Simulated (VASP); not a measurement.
OSZICAR of a VASP run on Pb₁₈I₃₆:

**OSZICAR**
```
       N       E                     dE             d eps       ncg     rms          rms(c)
DAV:   1    -0.155434120641E+03   -0.15543E+03   -0.27594E-05   432   0.772E-03    0.698E-03
RMM:   2    -0.155434119411E+03    0.12298E-05   -0.67868E-06   348   0.348E-03    0.496E-03
RMM:   3    -0.155434119275E+03    0.13561E-06   -0.21671E-06   294   0.189E-03    0.367E-03
RMM:   4    -0.155434119096E+03    0.17965E-06   -0.48943E-07   257   0.991E-04
   1 F= -.15543412E+03 E0= -.15543412E+03  d E =-.157886E-12
```

Task: Which electronic solver shows in the log?

Result: It is blocked Davidson (ALGO = Normal, or the opening steps of other solvers) and then RMM-DIIS (ALGO = Fast or VeryFast). The INCAR had ALGO = Fast.

Task: Can the final energy be trusted as converged?

Result: The run converged. It stopped with EDIFF = 1E-6, NELM = 100 (PBE GGA, plane waves, VASP's PBE PAW potentials (set 64)). The supercell is sampled at Γ alone, which is coarse: total energies, pressure and levels can be off, energies of defects by several tenths of an eV.

The cell is a supercell, built from a database entry that may be metastable or hypothetical.
